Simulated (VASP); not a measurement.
# AgF (Pm-3m) in VASP: further runs

Aim: see how the results for AgF move with the level of theory and the settings. Levels: r2SCAN, HSE06. Tasks: single point.

All numbers are computed with VASP 6.6.1; they aren't measurements. Logs are shortened: lines on timing, memory, paths and dates and some standing lists are left out, and cuts for length are marked.

## Step 1: The cell of the first run

The structure is cubic, space group Pm-3m (No. 221). The conventional cell has a = 2.976 Å, b = 2.976 Å, c = 2.976 Å, α = 90.00°, β = 90.00°, γ = 90.00°. Within 3.4 Å of Ag (site symmetry m-3m) lie 8 F at 2.58 Å and 6 Ag at 2.98 Å. F (site symmetry m-3m) has 8 Ag at 2.58 Å and 6 F at 2.98 Å within 3.4 Å.

## Step 2: Single point, r2SCAN

POSCAR

```
AgF
1.0
    2.9756423061      0.0000000000      0.0000000000
    0.0000000000      2.9756423061      0.0000000000
    0.0000000000      0.0000000000      2.9756423061
Ag F
1 1
Direct
    0.0000000000      0.0000000000      0.0000000000
    0.5000000000      0.5000000000      0.5000000000
```

INCAR.step1

```
ALGO     = Normal         # electronic algorithm
EDIFF    = 1E-4           # SCF threshold, eV
ENCUT    = 520            # plane-wave cutoff, eV
GGA      = PE             # functional
ISMEAR   = 1              # smearing method
LASPH    = True           # aspherical terms in the spheres
LCHARG   = False          # write CHGCAR
LREAL    = False          # projectors in reciprocal space
LWAVE    = True           # write WAVECAR
NBANDS   = 16             # bands
NELM     = 100            # most SCF steps
PREC     = Accurate       # precision mode
SIGMA    = 0.001          # smearing width, eV
```

INCAR.step2

```
ALGO     = Normal         # electronic algorithm
EDIFF    = 1E-6           # SCF threshold, eV
ENCUT    = 520            # plane-wave cutoff, eV
ISIF     = 2              # what is computed and relaxed
ISMEAR   = 1              # smearing method
ISTART   = 1            
LASPH    = True           # aspherical terms in the spheres
LCHARG   = False          # write CHGCAR
LMIXTAU  = True         
LREAL    = False          # projectors in reciprocal space
LWAVE    = False          # write WAVECAR
METAGGA  = R2SCAN         # meta-GGA
NBANDS   = 16             # bands
NELM     = 100            # most SCF steps
PREC     = Accurate       # precision mode
SIGMA    = 0.001          # smearing width, eV
```

KPOINTS

```
k-points
0
Gamma
  6 6 6
```

Potentials or basis: VASP PAW PBE potentials, release 64 (Ag, F).

Launch:

```bash
cat potpaw_PBE.64/Ag/POTCAR potpaw_PBE.64/F/POTCAR > POTCAR
cp INCAR.step1 INCAR
mpirun -np 1 vasp_std > vasp.out
cp INCAR.step2 INCAR
mpirun -np 1 vasp_std > vasp.out
```

OUTCAR:

```text
EDIFF = 1E-6
   ENCUT = 520
   ISIF = 2
   ISMEAR = 1
   ISTART = 1
   LASPH = True
   LREAL = False
   METAGGA = R2SCAN
   NELM = 100
   PREC = Accurate

 ion  position               nearest neighbor table
   1  0.000  0.000  0.000-   2 2.58   2 2.58   2 2.58   2 2.58   2 2.58   2 2.58   2 2.58   2 2.58

   2  0.500  0.500  0.500-   1 2.58   1 2.58   1 2.58   1 2.58   1 2.58   1 2.58   1 2.58   1 2.58

  LATTYP: Found a simple cubic cell.
 ALAT       =     2.9756423061

  Lattice vectors:

 A1 = (   2.9756423061,   0.0000000000,   0.0000000000)
 A2 = (   0.0000000000,   2.9756423061,   0.0000000000)
 A3 = (   0.0000000000,   0.0000000000,   2.9756423061)

Analysis of symmetry for initial positions (statically):
=====================================================================
 Subroutine PRICEL returns:
 Original cell was already a primitive cell.

 Routine SETGRP: Setting up the symmetry group for a
 simple cubic supercell.

 Subroutine GETGRP returns: Found 48 space group operations
 (whereof 48 operations were pure point group operations)
 out of a pool of 48 trial point group operations.

The static configuration has the point symmetry O_h .

Analysis of symmetry for dynamics (positions and initial velocities):
=====================================================================
 Subroutine PRICEL returns:
 Original cell was already a primitive cell.

 Routine SETGRP: Setting up the symmetry group for a
 simple cubic supercell.

 Subroutine GETGRP returns: Found 48 space group operations
 (whereof 48 operations were pure point group operations)
 out of a pool of 48 trial point group operations.

The dynamic configuration has the point symmetry O_h .

 Subroutine INISYM returns: Found 48 space group operations
 (whereof 48 operations are pure point group operations),
 and found     1 'primitive' translations

----------------------------------------------------------------------------------------

                                     Primitive cell

  volume of cell :      26.3477

  direct lattice vectors                    reciprocal lattice vectors
     2.975642306  0.000000000  0.000000000     0.336061898  0.000000000  0.000000000
     0.000000000  2.975642306  0.000000000     0.000000000  0.336061898  0.000000000
     0.000000000  0.000000000  2.975642306     0.000000000  0.000000000  0.336061898

  length of vectors
     2.975642306  2.975642306  2.975642306     0.336061898  0.336061898  0.336061898

  position of ions in fractional coordinates (direct lattice)
     0.000000000  0.000000000  0.000000000
     0.500000000  0.500000000  0.500000000

  ion indices of the primitive-cell ions
   primitive index   ion index
                 1           1
                 2           2

----------------------------------------------------------------------------------------

 KPOINTS: k-points

Automatic generation of k-mesh.
 Grid dimensions read from file:
 generate k-points for:    6    6    6

 Generating k-lattice:

  Cartesian coordinates                     Fractional coordinates (reciprocal lattice)
     0.056010316  0.000000000  0.000000000     0.166666667  0.000000000  0.000000000
     0.000000000  0.056010316  0.000000000     0.000000000  0.166666667  0.000000000
     0.000000000  0.000000000  0.056010316     0.000000000  0.000000000  0.166666667

  Length of vectors
     0.056010316  0.056010316  0.056010316

  Shift w.r.t. Gamma in fractional coordinates (k-lattice)
     0.000000000  0.000000000  0.000000000

 Subroutine IBZKPT returns following result:
 ===========================================

 Found     20 irreducible k-points:

 Following reciprocal coordinates:
            Coordinates               Weight
  0.000000  0.000000  0.000000      1.000000
  0.166667  0.000000  0.000000      6.000000
  0.333333  0.000000  0.000000      6.000000
  0.500000  0.000000  0.000000      3.000000
  0.166667  0.166667  0.000000     12.000000
  0.333333  0.166667  0.000000     24.000000
[... 12 lines left out ...]
  0.500000  0.500000  0.333333      6.000000
  0.500000  0.500000  0.500000      1.000000
   k-points           NKPTS =     20   k-points in BZ     NKDIM =     20   number of bands    NBANDS=     16
   number of dos      NEDOS =    301   number of ions     NIONS =      2
   total plane-waves  NPLWV =  13824
   dimension x,y,z NGX =    24 NGY =   24 NGZ =   24
   dimension x,y,z NGXF=    48 NGYF=   48 NGZF=   48
   ions per type =               1   1
   NGX,Y,Z   is equivalent  to a cutoff of  13.41, 13.41, 13.41 a.u.
   NGXF,Y,Z  is equivalent  to a cutoff of  26.82, 26.82, 26.82 a.u.
 SYSTEM =  unknown system
   PREC   = accura    normal or accurate (medium, high low for compatibility)
   ISTART =      1    job   : 0-new  1-cont  2-samecut
   ICHARG =      0    charge: 1-file 2-atom 10-const
   ISPIN  =      1    spin polarized calculation?
   LNONCOLLINEAR =      F non collinear calculations
   LSORBIT =      F    spin-orbit coupling
   LASPH  =      T    aspherical Exc in radial PAW
   ENCUT  =  520.0 eV  38.22 Ry    6.18 a.u.   5.53  5.53  5.53*2*pi/ulx,y,z
   NELM   =    100;   NELMIN=  2; NELMDL=  0     # of ELM steps
   EDIFF  = 0.1E-05   stopping-criterion for ELM
   LREAL  =      F    real-space projection
   EDIFFG = 0.1E-04   stopping-criterion for IOM
   NSW    =      0    number of steps for IOM
   IBRION =     -1    ionic relax: 0-MD 1-quasi-New 2-CG
   NFREE  =      0    steps in history (QN), initial steepest desc. (CG)
   ISIF   =      2    stress and relaxation
   ISYM   =      2    0-nonsym 1-usesym 2-fastsym
   POTIM  = 0.5000    time-step for ionic-motion
   TEBEG  =    0.0;   TEEND  =   0.0 temperature during run
   PSTRESS=    0.0 pullay stress
   NELECT =      18.0000    total number of electrons
   NUPDOWN=      -1.0000    fix difference up-down
   EMIN   =  10.00;   EMAX   =-10.00  energy-range for DOS
   EFERMI =   0.00;   METHOD = LEGACY
   ISMEAR =     1;   SIGMA  =   0.00  broadening in eV -4-tet -1-fermi 0-gaus
   EFERMI_NEDOS =   21; number of points for ismear=-14 and -15
   IALGO  =     38    algorithm
   IMIX   =      4    mixing-type and parameters
     AMIX     =   0.40;   BMIX     =  1.00
     AMIX_MAG =   1.60;   BMIX_MAG =  1.00
  volume/ion in A,a.u.               =      13.17        88.90
  Fermi-wavevector in a.u.,A,eV,Ry     =   1.441844  2.724690 28.285344  2.078914
  Thomas-Fermi vector in A             =   2.560431
   LORBIT       =      0    0 simple, 1 ext, 2 COOP (PROOUT), +10 PAW based schemes
   METAGGA = R2SCAN    functional components
   LHFCALC =     F    Hartree Fock is set to
   AEXX    =    0.0000 exact exchange contribution
   IVDW    =     0    specifies the selected vdW correction
   LEPSILON=     F    determine dielectric tensor
   LRPA    =     F    only Hartree local field effects (RPA)
 non-spin polarized calculation
 Methfessel and Paxton  Order N= 1 SIGMA  =   0.00
  energy-cutoff  :      520.00
  volume of cell :       26.35
 maximum number of plane-waves:       739
 NGX is ok and might be reduce to    24
   NGX = 11   NGY = 11   NGZ = 11

 number of electron      18.0000003 magnetization

 Free energy of the ion-electron system (eV)
  ---------------------------------------------------
  ext. energy  EPLUGINS =         0.00000000
  ---------------------------------------------------
  free energy    TOTEN  =       -26.73390091 eV

  energy without entropy =      -26.73389745  energy(sigma->0) =      -26.73389975

 E-fermi :   3.6302     XC(G=0): -12.0278

 val. band max:        3.6300474133   @ k =   0.5000   0.5000   0.5000
 cond. band min:       4.7008352893   @ k =   0.1667   0.0000   0.0000
 fundamental gap:      1.0707878760
 Fermi energy:         3.6302488040

 k-point     1 :       0.0000    0.0000    0.0000
  band No.  band energies     occupation
      1     -19.3854      2.00000
      2       0.8192      2.00000
      3       0.8192      2.00000
      4       0.8764      2.00000
      5       0.8764      2.00000
      6       0.8764      2.00000
[... 8 lines left out ...]
     15      21.6477      0.00000
     16      31.3449      0.00000

 k-point     2 :       0.1667    0.0000    0.0000
  band No.  band energies     occupation
      1     -19.3324      2.00000
      2      -0.2519      2.00000
      3       0.6804      2.00000
      4       0.6804      2.00000
      5       0.8724      2.00000
      6       1.5039      2.00000
[... 8 lines left out ...]
     15      24.6257      0.00000
     16      29.5922      0.00000

 k-point     3 :       0.3333    0.0000    0.0000
  band No.  band energies     occupation
      1     -19.2251      2.00000
      2      -1.4049      2.00000
      3       0.3494      2.00000
      4       0.3494      2.00000
      5       0.9812      2.00000
      6       2.4371      2.00000
[... 8 lines left out ...]
     15      27.3448      0.00000
     16      27.8611      0.00000

 k-point     4 :       0.5000    0.0000    0.0000
  band No.  band energies     occupation
      1     -19.1704      2.00000
      2      -1.8547      2.00000
      3       0.2033      2.00000
      4       0.2033      2.00000
      5       1.0368      2.00000
      6       2.9076      2.00000
[... 8 lines left out ...]
     15      27.2997      0.00000
     16      28.8841      0.00000
[... 248 lines left out ...]
 k-point    18 :       0.5000    0.3333    0.3333
  band No.  band energies     occupation
      1     -18.9612      2.00000
      2      -1.1284      2.00000
      3      -1.0431      2.00000
      4      -0.6308      2.00000
      5       2.6192      2.00000
      6       2.7489      2.00000
[... 8 lines left out ...]
     15      23.0441      0.00000
     16      24.7912      0.00000

 k-point    19 :       0.5000    0.5000    0.3333
  band No.  band energies     occupation
      1     -18.9213      2.00000
      2      -1.2200      2.00000
      3      -1.2200      2.00000
      4      -1.0060      2.00000
      5       2.8275      2.00000
      6       3.3235      2.00000
[... 8 lines left out ...]
     15      23.6366      0.00000
     16      23.6366      0.00000

 k-point    20 :       0.5000    0.5000    0.5000
  band No.  band energies     occupation
      1     -18.8783      2.00000
      2      -1.4066      2.00000
      3      -1.4066      2.00000
      4      -1.4066      2.00000
      5       3.4028      2.00000
      6       3.4028      2.00000
[... 8 lines left out ...]
     15      23.1907      0.00000
     16      23.1907      0.00000

------------------------ aborting loop because EDIFF is reached ----------------------------------------

  FORCE on cell =-STRESS in cart. coord.  units (eV):
  Direction    XX          YY          ZZ          XY          YZ          ZX
  --------------------------------------------------------------------------------------
  -------------------------------------------------------------------------------------
  Total        0.0020235      0.0020235      0.0020235      0.0000000     -0.0000000      0.0000000
  in kB        0.1230443      0.1230443      0.1230443      0.0000000     -0.0000000      0.0000000
  external PRESSURE =       0.1230443 kB  Pullay stress =       0.0000000 kB

 VOLUME and BASIS-vectors are now :
 -----------------------------------------------------------------------------
  energy-cutoff  :      520.00
  volume of cell :       26.35
      direct lattice vectors                 reciprocal lattice vectors
     2.975642306  0.000000000  0.000000000     0.336061898  0.000000000  0.000000000
     0.000000000  2.975642306  0.000000000     0.000000000  0.336061898  0.000000000
     0.000000000  0.000000000  2.975642306     0.000000000  0.000000000  0.336061898

 POSITION                                       TOTAL-FORCE (eV/Angst)
 -----------------------------------------------------------------------------------
      0.00000      0.00000      0.00000         0.000000      0.000000      0.000000
      1.48782      1.48782      1.48782         0.000000      0.000000      0.000000
 -----------------------------------------------------------------------------------
    total drift:                                0.000000      0.000000     -0.000000

  FREE ENERGIE OF THE ION-ELECTRON SYSTEM (eV)
  ---------------------------------------------------
  free  energy   TOTEN  =       -26.7339009054 eV

  energy  without entropy=      -26.7338974484  energy(sigma->0) =      -26.73389975
```

It took 16 s on 1 thread of Intel Xeon Platinum 8488C (Sapphire Rapids), shared host; peak memory 0.14 GiB.

What came out:

| Property | Result |
| --- | --- |
| Free energy | -26.7339 eV |
| Pressure | 0.0 GPa |
| Band gap on the k mesh | zero (bands 9 and 10 overlap by 0.03 eV) |

Caveat: the PAW data sets were made with another functional, which shifts forces and pressure a little.

## Step 3: Single point, HSE06

POSCAR is that of step 2.

INCAR.step1

```
SYSTEM = AgF
ALGO = Normal
EDIFF = 1E-5
ENCUT = 520
GGA = PE
ISIF = 2
ISMEAR = -1
LASPH = .TRUE.
LCHARG = .FALSE.
LREAL = .FALSE.
LWAVE = .TRUE.
NBANDS = 16
NELM = 60
PREC = Accurate
SIGMA = 0.02
```

INCAR.step2

```
SYSTEM = AgF
ALGO = Normal
EDIFF = 1E-7
ENCUT = 520
GGA = PE
HFSCREEN = 0.2079
ISIF = 2
ISMEAR = -1
ISTART = 1
LASPH = .TRUE.
LCHARG = .FALSE.
LHFCALC = .TRUE.
LREAL = .FALSE.
LWAVE = .FALSE.
NBANDS = 16
NELM = 60
PREC = Accurate
PRECFOCK = Normal
SIGMA = 0.02
```

KPOINTS

```
k-points
0
G
  4 4 4
  0 0 0
```

Potentials or basis: VASP PAW PBE potentials, release 64 (Ag, F).

Launch:

```bash
cat potpaw_PBE.64/Ag/POTCAR potpaw_PBE.64/F/POTCAR > POTCAR
cp INCAR.step1 INCAR
mpirun -np 1 vasp_std > vasp.out
cp INCAR.step2 INCAR
mpirun -np 1 vasp_std > vasp.out
```

OUTCAR:

```text
SYSTEM = AgF
   EDIFF = 1E-7
   ENCUT = 520
   GGA = PE
   HFSCREEN = 0.2079
   ISIF = 2
   ISMEAR = -1
   ISTART = 1
   LASPH = .TRUE.
   LHFCALC = .TRUE.
   LREAL = .FALSE.
   NELM = 60
   PREC = Accurate
   PRECFOCK = Normal

 ion  position               nearest neighbor table
   1  0.000  0.000  0.000-   2 2.58   2 2.58   2 2.58   2 2.58   2 2.58   2 2.58   2 2.58   2 2.58

   2  0.500  0.500  0.500-   1 2.58   1 2.58   1 2.58   1 2.58   1 2.58   1 2.58   1 2.58   1 2.58

  LATTYP: Found a simple cubic cell.
 ALAT       =     2.9756423061

  Lattice vectors:

 A1 = (   2.9756423061,   0.0000000000,   0.0000000000)
 A2 = (   0.0000000000,   2.9756423061,   0.0000000000)
 A3 = (   0.0000000000,   0.0000000000,   2.9756423061)

Analysis of symmetry for initial positions (statically):
=====================================================================
 Subroutine PRICEL returns:
 Original cell was already a primitive cell.

 Routine SETGRP: Setting up the symmetry group for a
 simple cubic supercell.

[... 155 lines left out ...]
  free energy    TOTEN  =        -8.14554805 eV

  energy without entropy =       -8.14554805  energy(sigma->0) =       -8.14554805

 E-fermi :   3.0564     XC(G=0):  -9.3263

 val. band max:        2.6291139704   @ k =   0.5000   0.5000   0.5000
 cond. band min:       3.9259914718   @ k =   0.0000   0.0000   0.0000
 fundamental gap:      1.2968775014
 Fermi energy:         3.0564364612

 k-point     1 :       0.0000    0.0000    0.0000
  band No.  band energies     occupation
      1     -20.8496      2.00000
      2      -0.3803      2.00000
      3      -0.3803      2.00000
      4      -0.0911      2.00000
      5      -0.0911      2.00000
      6      -0.0911      2.00000
[... 167 lines left out ...]
      3      -2.6344      2.00000
      4      -2.6344      2.00000
      5       2.3668      2.00000
      6       2.3668      2.00000
[... 8 lines left out ...]
     15      23.6262      0.00000
     16      23.6262      0.00000

------------------------ aborting loop because EDIFF is reached ----------------------------------------

  FORCE on cell =-STRESS in cart. coord.  units (eV):
  Direction    XX          YY          ZZ          XY          YZ          ZX
  --------------------------------------------------------------------------------------
  -------------------------------------------------------------------------------------
  Total        0.5291965      0.5291965      0.5291965     -0.0000000     -0.0000000      0.0000000
  in kB       32.1799481     32.1799481     32.1799481     -0.0000000     -0.0000000      0.0000000
  external PRESSURE =      32.1799481 kB  Pullay stress =       0.0000000 kB

 VOLUME and BASIS-vectors are now :
 -----------------------------------------------------------------------------
  energy-cutoff  :      520.00
  volume of cell :       26.35
      direct lattice vectors                 reciprocal lattice vectors
     2.975642306  0.000000000  0.000000000     0.336061898  0.000000000  0.000000000
     0.000000000  2.975642306  0.000000000     0.000000000  0.336061898  0.000000000
     0.000000000  0.000000000  2.975642306     0.000000000  0.000000000  0.336061898

 POSITION                                       TOTAL-FORCE (eV/Angst)
 -----------------------------------------------------------------------------------
      0.00000      0.00000      0.00000         0.000000      0.000000      0.000000
      1.48782      1.48782      1.48782         0.000000      0.000000      0.000000
 -----------------------------------------------------------------------------------
    total drift:                               -0.000002     -0.000002     -0.000002

  FREE ENERGIE OF THE ION-ELECTRON SYSTEM (eV)
  ---------------------------------------------------
  free  energy   TOTEN  =        -8.1455480493 eV

  energy  without entropy=       -8.1455480493  energy(sigma->0) =       -8.14554805
```

OUTCAR.step1:

```text
SYSTEM = AgF
   EDIFF = 1E-5
   ENCUT = 520
   GGA = PE
   ISIF = 2
   ISMEAR = -1
   LASPH = .TRUE.
[... 395 lines left out ...]
      0.00000      0.00000      0.00000         0.000000      0.000000      0.000000
      1.48782      1.48782      1.48782         0.000000      0.000000      0.000000
 -----------------------------------------------------------------------------------
    total drift:                                0.000000      0.000000     -0.000000

  FREE ENERGIE OF THE ION-ELECTRON SYSTEM (eV)
  ---------------------------------------------------
  free  energy   TOTEN  =        -6.3452391048 eV

  energy  without entropy=       -6.3439829515  energy(sigma->0) =       -6.34461103
```

Wall time 3.6 min (1 thread of Intel Xeon Platinum 8488C (Sapphire Rapids), shared host); peak memory 0.24 GiB.

Results:

```
Free energy            : -8.1455 eV
Pressure               : 3.2 GPa
Band gap on the k mesh : 1.30 eV (least direct gap 2.26 eV)
```

Levels at points of the mesh, in eV from the valence-band top:
```csv
k point,band 7,band 8,band 9,band 10,band 11,band 12
"(0.00, 0.00, 0.00)",-0.96,-0.96,-0.96,1.30,18.99,18.99
"(0.50, 0.00, 0.00)",-0.75,-0.25,-0.25,7.26,7.92,18.11
"(0.50, 0.50, 0.00)",-1.53,-1.53,-0.31,8.91,11.38,11.38
"(0.50, 0.50, 0.50)",0.00,0.00,0.00,10.45,10.45,10.45
```

Caveat: the k points lie up to 0.53 Å⁻¹ apart; the PAW data sets were made with another functional, which shifts forces and pressure a little. A k mesh can miss the band edges.
